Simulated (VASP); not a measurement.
Output of a VASP run:

### OUTCAR
```
 ion  position               nearest neighbor table
   1  0.000  0.000  0.000-   3 2.90   2 2.94   2 2.94   2 2.95   3 2.95   3 2.99
   2  0.333  0.667  0.242-   1 2.94   1 2.94   1 2.95
   3  0.682  0.349  0.758-   1 2.90   1 2.95   1 2.99
  LATTYP: Found a base centered orthorhombic cell.
 ALAT       =     4.2321940000
 B/A-ratio  =     1.7402775015
 C/A-ratio  =     1.5995129240
 Subroutine PRICEL returns:
 Original cell was already a primitive cell.
 Subroutine GETGRP returns: Found  1 space group operations
The static configuration has the point symmetry C_1 .
The dynamic configuration has the point symmetry C_1 .
 Subroutine INISYM returns: Found  1 space group operations
 Subroutine IBZKPT returns following result:
 Found     56 irreducible k-points:

 Following reciprocal coordinates:
            Coordinates               Weight
  0.000000  0.000000  0.000000      1.000000
  0.166667  0.000000  0.000000      2.000000
  0.000000  0.166667  0.000000      2.000000
  0.333333  0.000000  0.000000      2.000000
  0.000000  0.333333  0.000000      2.000000
  0.500000  0.000000  0.000000      1.000000
  0.000000  0.500000  0.000000      1.000000
  0.166667  0.166667  0.000000      2.000000
  0.333333  0.166667  0.000000      2.000000
  0.166667  0.333333  0.000000      2.000000
  0.500000  0.166667  0.000000      2.000000
  0.166667  0.500000  0.000000      2.000000
 -0.333333  0.166667  0.000000      2.000000
  0.166667 -0.333333  0.000000      2.000000
 -0.166667  0.166667  0.000000      2.000000
  0.333333  0.333333  0.000000      2.000000
  0.500000  0.333333  0.000000      2.000000
  0.333333  0.500000  0.000000      2.000000
 -0.333333  0.333333  0.000000      2.000000
  0.500000  0.500000  0.000000      1.000000
  0.000000  0.000000  0.333333      2.000000
  0.166667  0.000000  0.333333      2.000000
 -0.166667  0.000000  0.333333      2.000000
  0.000000  0.166667 -0.333333      2.000000
  0.000000 -0.166667 -0.333333      2.000000
  0.333333  0.000000  0.333333      2.000000
 -0.333333  0.000000  0.333333      2.000000
  0.000000  0.333333 -0.333333      2.000000
  0.000000 -0.333333 -0.333333      2.000000
  0.500000  0.000000  0.333333      2.000000
  0.000000  0.500000 -0.333333      2.000000
  0.166667  0.166667  0.333333      2.000000
 -0.166667 -0.166667  0.333333      2.000000
  0.333333  0.166667  0.333333      2.000000
 -0.333333 -0.166667  0.333333      2.000000
  0.166667  0.333333 -0.333333      2.000000
 -0.166667 -0.333333 -0.333333      2.000000
  0.500000  0.166667  0.333333      2.000000
  0.500000 -0.166667  0.333333      2.000000
  0.166667  0.500000 -0.333333      2.000000
   k-points           NKPTS =     56   k-points in BZ     NKDIM =     56   number of bands    NBANDS=     12
   number of dos      NEDOS =    301   number of ions     NIONS =      3
   total plane-waves  NPLWV =  37632
   dimension x,y,z NGX =    28 NGY =   28 NGZ =   48
   dimension x,y,z NGXF=    56 NGYF=   56 NGZF=   96
   ions per type =               1   2
   PREC   = accura    normal or accurate (medium, high low for compatibility)
   ISTART =      0    job   : 0-new  1-cont  2-samecut
   ICHARG =      2    charge: 1-file 2-atom 10-const
   ISPIN  =      1    spin polarized calculation?
   LNONCOLLINEAR =      F non collinear calculations
   LSORBIT =      F    spin-orbit coupling
   INIWAV =      1    electr: 0-lowe 1-rand  2-diag
   ENCUT  =  400.0 eV  29.40 Ry    5.42 a.u.   6.93  6.93 11.04*2*pi/ulx,y,z
   NELM   =    100;   NELMIN=  2; NELMDL= -5     # of ELM steps
   EDIFF  = 0.1E-05   stopping-criterion for ELM
   LREAL  =      F    real-space projection
   NLSPLINE    = F    spline interpolate recip. space projectors
   LMAXMIX     =    4 max onsite mixed and CHGCAR
   VOSKOWN=      0    Vosko Wilk Nusair interpolation
   EDIFFG = 0.1E-04   stopping-criterion for IOM
...
```

File OSZICAR:
```
       N       E                     dE             d eps       ncg     rms          rms(c)
DAV:   1     0.719207232662E+02    0.71921E+02   -0.51155E+03  1352   0.842E+02
DAV:   2    -0.237314407633E+01   -0.74294E+02   -0.68955E+02  1912   0.142E+02
DAV:   3    -0.776285917098E+01   -0.53897E+01   -0.53692E+01  1720   0.452E+01
DAV:   4    -0.786259235214E+01   -0.99733E-01   -0.99708E-01  1808   0.784E+00
DAV:   5    -0.786401711016E+01   -0.14248E-02   -0.14247E-02  1716   0.920E-01    0.384E+00
DAV:   6    -0.772277516077E+01    0.14124E+00   -0.16437E-01  1488   0.222E+00    0.267E+00
DAV:   7    -0.769521042464E+01    0.27565E-01   -0.14839E-01  1556   0.216E+00    0.781E-01
DAV:   8    -0.769369461806E+01    0.15158E-02   -0.97638E-03  1532   0.607E-01    0.236E-01
DAV:   9    -0.769385196360E+01   -0.15735E-03   -0.10043E-03  1668   0.232E-01    0.880E-02
DAV:  10    -0.769384072502E+01    0.11239E-04   -0.28060E-05  1604   0.448E-02    0.429E-02
DAV:  11    -0.769384776466E+01   -0.70396E-05   -0.18837E-05  1532   0.327E-02    0.261E-02
DAV:  12    -0.769384856185E+01   -0.79719E-06   -0.96493E-07  1212   0.743E-03
   1 F= -.76938486E+01 E0= -.76938486E+01  d E =-.669677E-13
```

OUTCAR:
```
------------------------ aborting loop because EDIFF is reached ----------------------------------------
  FORCE on cell =-STRESS in cart. coord.  units (eV):
  Direction    XX          YY          ZZ          XY          YZ          ZX
  --------------------------------------------------------------------------------------
  Total       -0.0041539     -0.1005607      0.7990538     -0.0038359      0.0107224      0.1715414
  in kB       -0.0630798     -1.5270950     12.1342691     -0.0582512      0.1628281      2.6049933
  external PRESSURE =       3.5146981 kB  Pullay stress =       0.0000000 kB
  volume of cell :      105.50
      direct lattice vectors                 reciprocal lattice vectors
     2.116097000 -3.682596000  0.000000000     0.236284064 -0.135773786  0.000000000
     2.116097000  3.682596000  0.000000000     0.236284064  0.135773786  0.000000000
     0.000000000  0.000000000  6.769449000     0.000000000  0.000000000  0.147722510
 POSITION                                       TOTAL-FORCE (eV/Angst)
 -----------------------------------------------------------------------------------
      0.00000      0.00000      0.00000         0.074001      0.007670      0.009778
      2.11610      1.22753      1.63821         0.027023     -0.001543     -0.009928
      2.18279     -1.22753      5.13124        -0.101024     -0.006127      0.000150
 -----------------------------------------------------------------------------------
    total drift:                                0.000032      0.000001      0.000010
  FREE ENERGIE OF THE ION-ELECTRON SYSTEM (eV)
  ---------------------------------------------------
  free  energy   TOTEN  =        -7.6938485619 eV

  energy  without entropy=       -7.6938485619  energy(sigma->0) =       -7.69384856
```
(Selected blocks of OUTCAR.)

File POSCAR:
```
MgI2
1
    2.1160970000    -3.6825960000     0.0000000000
    2.1160970000     3.6825960000     0.0000000000
    0.0000000000     0.0000000000     6.7694490000
Mg I
1 2
Direct
  0.0000000000   0.0000000000   0.0000000000
  0.3333330000   0.6666670000   0.2420000000
  0.6824250000   0.3490910000   0.7580000000
```

Problem. Write an INCAR and KPOINTS that could have produced this output.

Solution. This is not unique; one that fits is the input of the run itself, PBE GGA, plane waves, VASP's PBE PAW potentials (set 64).

### INCAR
```
LASPH  =  .True.
ALGO  =  Normal
LWAVE  =  .False.
SIGMA  =  0.05
GGA  =  PE   ! PBE
LCHARG  =  .False.
ISMEAR  =  0   ! Gaussian
SYSTEM  =  MgI2
NELM  =  100   ! most electronic steps
ENCUT  =  400   ! plane-wave cut-off (eV)
PREC  =  Accurate
LREAL  =  .False.
ISIF  =  2
EDIFF  =  1E-6   ! SCF stop (eV)
LMAXMIX  =  4
```

### KPOINTS
```
Automatic mesh
0
Gamma
6 6 3
0 0 0
```

POTCAR, in this order: Mg I (PBE.64 set). Program: vasp_std.

The compound is MgI2 in the 1T layered structure. The cell was not relaxed at this level, atoms are displaced from their ideal sites.
